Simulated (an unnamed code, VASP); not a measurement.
## Te2Mo (2H-MoTe2 monolayer) in two plane-wave programs

One calculation is typed for both programs; each brings its own data sets and cutoff. How far apart do they land?

Main program and level: unnamed code; plane waves, with VASP 6.6.1 beside it; band structure at PBE with D3(BJ), band structure at PBE with D3(BJ), spin-orbit coupling and single point at PBE with D3(BJ).

## 1. The structure

The cell holds 3 atoms: 1 Mo and 2 Te. Its edges and angles: a = 3.497 Å, b = 3.497 Å, c = 22.000 Å, α = 90.0°, β = 90.0°, γ = 120.0°. Vacuum lies along c.

## 2. The unnamed code: band structure, PBE with D3(BJ)

The unnamed code runs on its default PAW (the set named soft_2) files.

Levels along a path test the potential and the projectors away from the mesh points.

input.yaml reads:

```yaml
crystal:
  lattice:
    - [3.4973337266, 0.0, 0.0]
    - [-1.7486668633, 3.0287798527, 0.0]
    - [0.0, 0.0, 22.0]
  atoms:
    - { symbol: Mo, position: [0.3333333333, 0.6666666667, 0.5] }
    - { symbol: Te, position: [0.6666666667, 0.3333333333, 0.4174975803] }
    - { symbol: Te, position: [0.6666666667, 0.3333333333, 0.5825024197] }
hamiltonian:
  xc: pbe
  pseudopotentials: { kind: paw }
  dispersion: d3bj
kpoints:
  mp_grid: { grid: [12, 12, 1] }
  band_path:
    path:
      - [0.0, 0.0, 0.0]
      - [0.03846, 0.0, 0.0]
      - [0.07692, 0.0, 0.0]
      - [0.15385, 0.0, 0.0]
      - [0.19231, 0.0, 0.0]
      - [0.26923, 0.0, 0.0]
      - [0.30769, 0.0, 0.0]
      - [0.34615, 0.0, 0.0]
      - [0.42308, 0.0, 0.0]
      - [0.46154, 0.0, 0.0]
      - [0.5, 0.0, 0.0]
      - [0.48718, 0.02564, 0.0]
      - [0.47436, 0.05128, 0.0]
      - [0.44872, 0.10256, 0.0]
      - [0.4359, 0.12821, 0.0]
      - [0.41026, 0.17949, 0.0]
      - [0.39744, 0.20513, 0.0]
      - [0.37179, 0.25641, 0.0]
      - [0.35897, 0.28205, 0.0]
      - [0.34615, 0.30769, 0.0]
      - [0.33333, 0.33333, 0.0]
      - [0.30769, 0.30769, 0.0]
      - [0.25641, 0.25641, 0.0]
      - [0.23077, 0.23077, 0.0]
      - [0.20513, 0.20513, 0.0]
      - [0.15385, 0.15385, 0.0]
      - [0.12821, 0.12821, 0.0]
      - [0.07692, 0.07692, 0.0]
      - [0.05128, 0.05128, 0.0]
      - [0.0, 0.0, 0.0]
    npoints: 1
scf:
  occupations: { method: gaussian, width: 0.03 }
  n_extra_bands: 7
efield:
  axis: 3
  dipole_correction: true
  ramp_width: 0.04
output:
  forces: true
  eigenvalues: true
```

On the command line:

```bash
> dft run input.yaml --threads 2 --pin off --max-ram 4608MiB --backend cpu --events-out ev --progress --plain --runs-dir out
```

Numbers of over 12 decimals in the logs are rounded to 6 here.

The program printed:

```text
scf.n_extra_bands = 7 over 23 filled bands (N_el = 46.0): the run solves 30 bands
Engine: dft, aarch64-unknown-linux-gnu
Pseudopotentials: kind: paw
Pseudopotential: Mo, paw, valence charge 14, recommended cutoff 420 eV (normal), Mo.paw
Pseudopotential: Te, paw, valence charge 16, recommended cutoff 420 eV (normal), Te.paw
Functional definition: PBE
  parameter kappa = 0.804
  parameter beta = 0.066725
  exchange = pbe_x(kappa = kappa, mu = beta*pi^2/3)
  correlation = pbe_c(beta = beta)
Crystal: 3 atoms, lattice volume = 233.038 Å³
Basis set: ecut = 420 eV, 4519 PW (Γ), exchange–correlation on 48×48×300 points (8 copies of the dense FFT grid, shifted against one another)
Bands: 30, of which v1, the nominal top of the filled ones, is band 23 counted from 1 (22 counted from 0)
Symmetry: 6 space group operations
k-points: 19 of 144 (time reversal used)
Non-local potential: Mo, projectors of the file, l = 0: 3, l = 1: 2, l = 2: 2, l = 3: 1
Non-local potential: Te, projectors of the file, l = 0: 2, l = 1: 2, l = 2: 2, l = 3: 2
PAW form: soft (Blöchl's): semilocal exchange-correlation on the pseudo side does not see the compensation charge
PAW one-centre angular grid: Mo, 590 points (default); XC on 64 Gauss nodes
PAW one-centre angular grid: Te, 590 points (default); XC on 64 Gauss nodes
Initial density: superposition of atomic densities (neutral atoms: chi_scale 0, normalization atom), corrected by the library's trained network
Initial wavefunctions: pseudopotential atomic-orbital guess
Functional: x = pbe(κ = 0.804, μ = 0.219515), c = pbe(β = 0.066725)
SCF iter   1: F=—  HF=-18917.909271 eV  |F-HF|=—  |Δ(HF+E_count)|=         —  Δρ=2.82e-3  dr2=7.35e-3  ethr=1.77e-3  p=0.000 e·Å  D=1.40e-13 V/Å  ΔV_dip=-0.00 eV  dr2_dipole=9.43e-8  V_vac-E_F(+/−)=4.34/4.34 eV  ⟨swp⟩=10.8  Hψ=3190  notcnv=0
efield: sawtooth ramp at fractional position 0.9800 (placed from the atoms, in the widest stretch of the axis that holds none; the zero of the levels goes with the place), width 0.0400; the density the first Hamiltonian is built on has a dipole p = 0.000 e·Å; the dipole correction subtracts the counter field D = 1.40e-13 V/Å, which shifts the + side's vacuum level by -0.00 eV against the − side's; the planar-averaged density in the ramp window peaks in size at 1.7e-5 e/Å³
preconditioner: auto → Resta (q_TF=auto, 2.082 Å⁻¹)  ε∞=2.6  [insulator: Δε(μ)=1.220 eV  Ē_g=8.222 eV  σ=0.030 eV  W_gap=1.00  n_scr=20 (ndim 8)  ℏωp=10.3 eV  f_vac=0.658  D(μ)=0.00/eV (n_scr^D=0)  ε∞_Penn≈2.6  vacuum switching on, ρ_ref=4.9e-3 e/Å³]
SCF iter   2: F=—  HF=-18917.913589 eV  |F-HF|=—  |Δ(HF+E_count)|=   4.32e-3  Δρ=1.53e-3  dr2=3.19e-3  ethr=1.60e-5  p=-0.000 e·Å  D=-7.59e-5 V/Å  ΔV_dip=0.00 eV  dr2_dipole=5.27e-7  V_vac-E_F(+/−)=4.27/4.27 eV  ⟨swp⟩=2.1  Hψ=1023  notcnv=0  defer=49
SCF iter   3: F=—  HF=-18917.916036 eV  |F-HF|=—  |Δ(HF+E_count)|=   2.45e-3  Δρ=1.05e-3  dr2=6.38e-3  ethr=6.93e-6  p=0.000 e·Å  D=1.47e-4 V/Å  ΔV_dip=-0.00 eV  dr2_dipole=2.77e-6  V_vac-E_F(+/−)=4.29/4.29 eV  ⟨swp⟩=2.2  Hψ=798  notcnv=0  defer=49
SCF iter   4: F=—  HF=-18917.915881 eV  |F-HF|=—  |Δ(HF+E_count)|=   1.55e-4  Δρ=1.32e-4  dr2=3.05e-5  ethr=6.93e-6  p=-0.000 e·Å  D=-4.26e-5 V/Å  ΔV_dip=0.00 eV  dr2_dipole=2.28e-7  V_vac-E_F(+/−)=4.23/4.23 eV  ⟨swp⟩=2.0  Hψ=698  notcnv=0  defer=49
SCF iter   5: F=—  HF=-18917.915968 eV  |F-HF|=—  |Δ(HF+E_count)|=   8.70e-5  Δρ=5.24e-5  dr2=1.02e-5  ethr=6.62e-8  p=0.000 e·Å  D=1.04e-4 V/Å  ΔV_dip=-0.00 eV  dr2_dipole=1.35e-6  V_vac-E_F(+/−)=4.23/4.23 eV  ⟨swp⟩=2.2  Hψ=981  notcnv=0  defer=49
SCF iter   6: F=—  HF=-18917.915976 eV  |F-HF|=—  |Δ(HF+E_count)|=   7.86e-6  Δρ=3.35e-5  dr2=3.46e-5  ethr=2.21e-8  p=-0.000 e·Å  D=-2.89e-4 V/Å  ΔV_dip=0.01 eV  dr2_dipole=1.03e-5  V_vac-E_F(+/−)=4.23/4.22 eV  ⟨swp⟩=2.2  Hψ=667  notcnv=0  defer=49  recentre
SCF iter   7: F=—  HF=-18917.915973 eV  |F-HF|=—  |Δ(HF+E_count)|=   2.98e-6  Δρ=1.30e-5  dr2=5.16e-7  ethr=2.21e-8  p=0.000 e·Å  D=1.42e-5 V/Å  ΔV_dip=-0.00 eV  dr2_dipole=3.32e-8  V_vac-E_F(+/−)=4.23/4.23 eV  ⟨swp⟩=2.0  Hψ=606  notcnv=0  defer=49
SCF iter   8: F=-18917.915974 eV  HF=-18917.915974 eV  |F-HF|=1.47e-8  |Δ(HF+E_count)|=   7.72e-7  Δρ=3.29e-6  dr2=3.99e-8  ethr=2.17e-10  p=-0.000 e·Å  D=-1.86e-6 V/Å  ΔV_dip=0.00 eV  dr2_dipole=1.43e-9  V_vac-E_F(+/−)=4.23/4.23 eV  ⟨swp⟩=11.7  Hψ=2950  notcnv=0
SCF 1 converged in 8 iterations: F = -18917.915974 eV  dr2 = 3.99e-8
  greatest PAW one-centre occupation: 0.998 electrons in one spin orbital (limit 2), on the Mo atom at site 0 (counted from 0), in its partial waves of l = 0
NSCF: frozen V_eff on 30 k-points
efield: sawtooth ramp at fractional position 0.9800 (kept from the solve that this one continues, or follows in the run), width 0.0400; the density the first Hamiltonian is built on has a dipole p = -0.000 e·Å; the dipole correction subtracts the counter field D = -1.86e-6 V/Å, which shifts the + side's vacuum level by +0.00 eV against the − side's; the planar-averaged density in the ramp window peaks in size at 4.3e-6 e/Å³
SCF converged after 8 iterations
Free energy (F): -18917.915974 eV
Harris-Foulkes:  -18917.915974 eV  (|F-HF|=1.47e-8)
Internal energy: -18917.915974 eV  (E = F + TS)
E sigma→0 (E₀):  -18917.915974 eV
Fermi energy:    1.290981 eV
Dipole field:    D = 0.000045 V/Å  (p = 0.000058 e·Å, saw-weighted, corrected)
Work function:   Φ+ = 4.2250 eV   Φ− = 4.2259 eV
Levels:          The Fermi level and band energies are counted from a zero that moves with the ramp; work functions are not
--- Per-component energies (eV) ---
  E_band       = -1106.255629
  E_kinetic    = 804.624523
  E_local      = -40232.282342  (includes V_loc(G=0)·N_el)
  E_nonlocal   = -476.311335
  E_hartree    = 20070.637883
  E_xc         = -432.782493
  E_vxc        = -438.281096  (∫ρ·V_xc dr)
  E_paw        = -12527.019738  (= ΣΔE_a)
  E_vpaw       = -905.283551  (= ΣTr[D̂ρ^β])
  E_aug_tail   = -0.000305  (compensation charges beyond the density's cutoff)
  E_efield     = 0.000000  (sawtooth field / dipole correction)
  E_vefield    = 0.000000  (∫n·V_field dr)
  E_ewald      = 13876.426213
  E_disp       = -1.208381  (pairwise vdW)
  E_smearing   = -0.000000  (= −TS)
  E_closure    = -0.000000  (closes the sum)
  Σ components = -18917.915974   (vs F -18917.915974, Δ=0.00e0)
--- Forces (eV/Å), atoms counted from 1 ---
  atom   1  Mo     0.00000000    -0.00000000    -0.00002591
  atom   2  Te     0.00000000     0.00000000    -0.06106377
  atom   3  Te     0.00000000     0.00000000     0.06108543
  max |Σ_I F_I| component: 4.24e-6 eV/Å
--- Band table (eV; the first three rows and the last of 19) ---
  k-point 0: bands = [... 19 lower, -0.9099, -0.1276, -0.1276, 0.0999, 3.9138, 3.9138, 4.1917, 4.1917, ... 3 higher]
  k-point 1: bands = [... 19 lower, -0.8270, -0.2585, -0.0699, 0.1005, 3.4957, 3.5968, 3.9732, 3.9916, ... 3 higher]
  k-point 2: bands = [... 19 lower, -0.5925, -0.5804, -0.1549, 0.0444, 2.6871, 2.9483, 3.4734, 4.1582, ... 3 higher]
  k-point 18: bands = [... 19 lower, -2.3593, -2.2434, -1.1170, 0.6902, 1.8917, 2.5062, 3.3139, 4.8827, ... 3 higher]
```

Elapsed: 11 s, on 2 threads of Arm Neoverse V1, shared host; peak memory 0.47 GiB; 21 s of CPU time.

In the SCF lines HF is the Harris–Foulkes energy and dr2 the Hartree energy of the density residual, in eV; the loop may stop once dr2 is under the threshold and the program's other checks hold. Hψ counts applications of the Hamiltonian.

## 3. VASP: band structure, PBE with D3(BJ)

The same cell, functional, mesh and smearing now go to VASP, with its own data sets and cutoff.

Lines of VASP's logs that name or quote its potential files are left out.

INCAR reads:

```
SYSTEM = Te2Mo
PREC = Normal
ENCUT = 350
EDIFF = 1E-06
NELM = 120
ISMEAR = 0
SIGMA = 0.03
LREAL = .FALSE.
ALGO = Fast
GGA = PE
IVDW = 12
NBANDS = 15
LASPH = .TRUE.
LORBIT = 11
LWAVE = .FALSE.
LCHARG = .TRUE.
IDIPOL = 3
LDIPOL = .TRUE.
DIPOL = 0.5 0.5 0.5
LVHAR = .TRUE.
LVACPOTAV = .TRUE.
NEDOS = 1500
LELF = .TRUE.
```

POSCAR reads:

```
Te2Mo
1.0
    3.4973337266      0.0000000000      0.0000000000
   -1.7486668633      3.0287798527      0.0000000000
    0.0000000000      0.0000000000     22.0000000000
Mo Te
1 2
Direct
    0.3333333333      0.6666666667      0.5000000000
    0.6666666667      0.3333333333      0.4174975803
    0.6666666667      0.3333333333      0.5825024197
```

KPOINTS reads:

```
Automatic mesh
0
Gamma
12 12 1
0 0 0
```

KPOINTS_OPT reads:

```
Line mode
14
Line-mode
Reciprocal
  0.00000000   0.00000000   0.00000000 GAMMA
  0.50000000   0.00000000   0.00000000 M

  0.50000000   0.00000000   0.00000000 M
  0.33333333   0.33333333   0.00000000 K

  0.33333333   0.33333333   0.00000000 K
  0.00000000   0.00000000   0.00000000 GAMMA
```

Potentials, in the order of the species: Mo and Te (PBE family, release 64).

On the command line:

```bash
> mpirun -np 4 vasp_std
```

The program printed:

```text
[banner, memory and clock lines left out]
running    4 mpi-ranks, on    1 nodes
 distrk:  each k-point on    4 cores,    1 groups
 distr:  one band on    1 cores,    4 groups

 POSCAR found type information on POSCAR MoTe
 POSCAR found :  2 types and       3 ions
 LDA part: xc-table for (Slater+PW92), standard interpolation
|                                                                             |
|           W    W    AA    RRRRR   N    N  II  N    N   GGGG   !!!           |
|           W    W   A  A   R    R  NN   N  II  NN   N  G    G  !!!           |
|           W    W  A    A  R    R  N N  N  II  N N  N  G       !!!           |
|           W WW W  AAAAAA  RRRRR   N  N N  II  N  N N  G  GGG   !            |
|           WW  WW  A    A  R   R   N   NN  II  N   NN  G    G                |
|           W    W  A    A  R    R  N    N  II  N    N   GGGG   !!!           |
|                                                                             |
|     The number of bands has been changed from the values supplied in        |
|     The orbitals not found in the WAVECAR file will be initialized with     |
|     random numbers, which is usually adequate. For correlated               |
|     calculations, however, you should redo the groundstate calculation.     |
|     I found NBANDS = 15. Now, NBANDS = 16.                                  |
|                                                                             |

 POSCAR, INCAR and KPOINTS ok, starting setup
 FFT: planning ... GRIDC
 FFT: planning ... GRID_SOFT
 FFT: planning ... GRID
 WAVECAR not read
 entering main loop
       N       E                     dE             d eps       ncg     rms          rms(c)
DAV:   1     0.927401608367E+02    0.92740E+02   -0.47655E+03   608   0.598E+02
DAV:   2    -0.104958672375E+02   -0.10324E+03   -0.96191E+02   912   0.129E+02
DAV:   3    -0.185199256847E+02   -0.80241E+01   -0.79257E+01   832   0.438E+01
DAV:   4    -0.187111262245E+02   -0.19120E+00   -0.19108E+00   832   0.814E+00
DAV:   5    -0.187152446627E+02   -0.41184E-02   -0.41184E-02   976   0.108E+00    0.159E+01
RMM:   6    -0.182676858644E+02    0.44756E+00   -0.13832E+00   657   0.583E+00    0.679E+00
RMM:   7    -0.182124071623E+02    0.55279E-01   -0.75815E-01   703   0.393E+00    0.459E+00
RMM:   8    -0.180173709692E+02    0.19504E+00   -0.42238E-01   679   0.351E+00    0.633E-01
RMM:   9    -0.180145927927E+02    0.27782E-02   -0.35420E-02   733   0.132E+00    0.259E-01
RMM:  10    -0.180141544838E+02    0.43831E-03   -0.64764E-03   742   0.443E-01    0.167E-01
RMM:  11    -0.180140131184E+02    0.14137E-03   -0.15539E-03   786   0.207E-01    0.582E-02
RMM:  12    -0.180140451009E+02   -0.31982E-04   -0.45669E-04   754   0.103E-01    0.369E-02
RMM:  13    -0.180141617827E+02   -0.11668E-03   -0.12948E-04   817   0.539E-02    0.183E-02
RMM:  14    -0.180144498650E+02   -0.28808E-03   -0.88871E-05   744   0.374E-02    0.182E-02
RMM:  15    -0.180145840839E+02   -0.13422E-03   -0.28674E-05   722   0.227E-02    0.606E-03
RMM:  16    -0.180146571228E+02   -0.73039E-04   -0.67085E-06   669   0.125E-02    0.283E-03
RMM:  17    -0.180146898234E+02   -0.32701E-04   -0.33963E-06   611   0.706E-03    0.258E-03
RMM:  18    -0.180147014360E+02   -0.11613E-04   -0.12710E-06   572   0.420E-03    0.131E-03
RMM:  19    -0.180147036084E+02   -0.21724E-05   -0.24946E-07   464   0.231E-03    0.763E-04
RMM:  20    -0.180147046059E+02   -0.99748E-06   -0.10251E-07   404   0.155E-03
|                                                                             |
|           W    W    AA    RRRRR   N    N  II  N    N   GGGG   !!!           |
|           W    W   A  A   R    R  NN   N  II  NN   N  G    G  !!!           |
|           W    W  A    A  R    R  N N  N  II  N N  N  G       !!!           |
|           W WW W  AAAAAA  RRRRR   N  N N  II  N  N N  G  GGG   !            |
|           WW  WW  A    A  R   R   N   NN  II  N   NN  G    G                |
|           W    W  A    A  R    R  N    N  II  N    N   GGGG   !!!           |
|                                                                             |
|     Did not find any points to average over, which means that no vacuum     |
|     field-free region was found. Please increase the size of  your cell     |
|     in the dimension of the dipole correction to obtain accurate            |
|     workfunction values.                                                    |
|                                                                             |

   1 F= -.19222947E+02 E0= -.19222947E+02  d E =-.639297E-12
 Start KPOINTS_OPT (optional k-point list driver)
k-point batch [1-19\42]
       N       E                     dE             ncg
DAV:   1     0.936416260176E+02   -0.55529E+04      608
DAV:   2    -0.168761589731E+04   -0.17813E+04      920
DAV:   3    -0.184048305072E+04   -0.15287E+03      840
DAV:   4    -0.184421078958E+04   -0.37277E+01      792
DAV:   5    -0.184428032443E+04   -0.69535E-01      936
DAV:   6    -0.184428169267E+04   -0.13682E-02      888
DAV:   7    -0.184428172292E+04   -0.30251E-04      944
DAV:   8    -0.184428172359E+04   -0.67670E-06      648
[...]
k-point batch [39-42\42]
       N       E                     dE             ncg
DAV:   1     0.653968920332E+04   -0.13938E+03      128
DAV:   2     0.620691537536E+04   -0.33277E+03      176
DAV:   3     0.617571016762E+04   -0.31205E+02      184
DAV:   4     0.617475045179E+04   -0.95972E+00      160
DAV:   5     0.617473009343E+04   -0.20358E-01      184
DAV:   6     0.617472946907E+04   -0.62436E-03      176
DAV:   7     0.617472944932E+04   -0.19751E-04      184
DAV:   8     0.617472944873E+04   -0.59522E-06      160
```

Parts of OUTCAR (step 3):

```text
ion  position               nearest neighbor table
   1  0.333  0.667  0.500-   2 2.72   3 2.72   2 2.72   3 2.72   2 2.72   3 2.72
   2  0.667  0.333  0.417-   1 2.72   1 2.72   1 2.72   3 3.63
   3  0.667  0.333  0.583-   1 2.72   1 2.72   1 2.72   2 3.63

  LATTYP: Found a hexagonal cell.
 ALAT       =     3.4973337266
 C/A-ratio  =     6.2905063456

 Subroutine GETGRP returns: Found 12 space group operations
 (whereof 12 operations were pure point group operations)

The static configuration has the point symmetry D_3h.

 Found     19 irreducible k-points:

   k-points           NKPTS =     19   k-points in BZ     NKDIM =     19   number of bands    NBANDS=     16

   dimension x,y,z NGX =    16 NGY =   16 NGZ =  108
   dimension x,y,z NGXF=    32 NGYF=   32 NGZF=  216

   ENCUT  =  350.0 eV  25.72 Ry    5.07 a.u.   5.33  5.33 33.56*2*pi/ulx,y,z

   NELECT =      18.0000    total number of electrons

 k-points in reciprocal lattice and weights: Automatic mesh
   0.00000000  0.00000000  0.00000000       0.007
   0.08333333  0.00000000  0.00000000       0.042
   0.16666667  0.00000000  0.00000000       0.042
   0.25000000  0.00000000  0.00000000       0.042
   0.33333333  0.00000000  0.00000000       0.042
   0.41666667  0.00000000  0.00000000       0.042
   0.50000000  0.00000000  0.00000000       0.021
   0.08333333  0.08333333  0.00000000       0.042
   0.16666667  0.08333333  0.00000000       0.083
[...]
0.33333333  0.25000000  0.00000000       0.083
   0.33333333  0.33333333  0.00000000       0.014

 dipolmoment           0.000000      0.000000      0.000000 electrons x Angstroem

 average (electrostatic) potential at core
       1 -44.2834       2 -95.2527       3 -95.2527

 E-fermi :  -0.9637

 k-point     1 :       0.0000    0.0000    0.0000
  band No.  band energies     occupation
    ...
      5      -2.7024      2.00000
      6      -2.7024      2.00000
      7      -1.9237      2.00000
      8      -1.9237      2.00000
      9      -1.6957      2.00000
     10       2.1621      0.00000
     11       2.1621      0.00000
     12       2.4245      0.00000
     13       2.4245      0.00000
     14       3.0488      0.00000
    ...

 k-point     2 :       0.0833    0.0000    0.0000
  band No.  band energies     occupation
    ...
      5      -2.9184      2.00000
      6      -2.6190      2.00000
      7      -2.0533      2.00000
      8      -1.8608      2.00000
      9      -1.6950      2.00000
     10       1.7333      0.00000
     11       1.8257      0.00000
     12       2.2053      0.00000
     13       2.2346      0.00000
     14       3.2170      0.00000
    ...

 k-point     3 :       0.1667    0.0000    0.0000
  band No.  band energies     occupation
    ...
      5      -3.5004      2.00000
      6      -2.3832      2.00000
      7      -2.3729      2.00000
      8      -1.9348      2.00000
      9      -1.7504      2.00000
     10       0.9084      0.00000
     11       1.1654      0.00000
     12       1.7027      0.00000
     13       2.3890      0.00000
     14       3.5332      0.00000
    ...

 Edisp (eV)   -1.20824

  Total      -0.00397    -0.00397    -0.05726     0.00000    -0.00000     0.00000
  in kB      -0.02731    -0.02731    -0.39370     0.00000    -0.00000     0.00000
  external pressure =       -0.15 kB  Pullay stress =        0.00 kB

  energy-cutoff  :      350.00
  volume of cell :      233.04
      direct lattice vectors                 reciprocal lattice vectors
     3.497333727  0.000000000  0.000000000     0.285932107  0.165082979  0.000000000
    -1.748666863  3.028779853  0.000000000     0.000000000  0.330165957  0.000000000
     0.000000000  0.000000000 22.000000000     0.000000000  0.000000000  0.045454545

 POSITION                                       TOTAL-FORCE (eV/Angst)
 -----------------------------------------------------------------------------------
     -0.00000      2.01919     11.00000        -0.000000     -0.000000     -0.000000
      1.74867      1.00959      9.18495         0.000000     -0.000000     -0.002643
      1.74867      1.00959     12.81505         0.000000      0.000000      0.002643
 -----------------------------------------------------------------------------------
    total drift:                                0.000000     -0.000000      0.000000

  FREE ENERGIE OF THE ION-ELECTRON SYSTEM (eV)
  ---------------------------------------------------
  free  energy   TOTEN  =       -19.2229467082 eV

  energy  without entropy=      -19.2229467082  energy(sigma->0) =      -19.22294671

 vacuum level on the upper side and lower side of the slab         3.739         3.739

 total charge
# of ion       s       p       d       tot
------------------------------------------
    1        0.361   0.445   4.391   5.197
    2        1.384   1.982   0.062   3.429
    3        1.384   1.982   0.062   3.429
--------------------------------------------------
tot          3.130   4.410   4.515  12.054

[... 3 further parts left out ...]
```

This run has no spin polarisation, although Mo can carry a moment. The data set Mo keeps the semicore shell frozen, which is cheaper and a little less accurate.

[end of part 1 of 2]

[Lines on the potential files, build, host, timing and source positions are cut from VASP's logs without a mark.]

[Logs are printed without paths, hosts, clocks, repeated set-up lines and the standing remarks that a program may print on its own settings, such as how far it seeks lower states.]

[Hosts, paths, dates, database ids (printed as entryN), source tags and the programs' standing remarks are cut or masked in the printed files.]
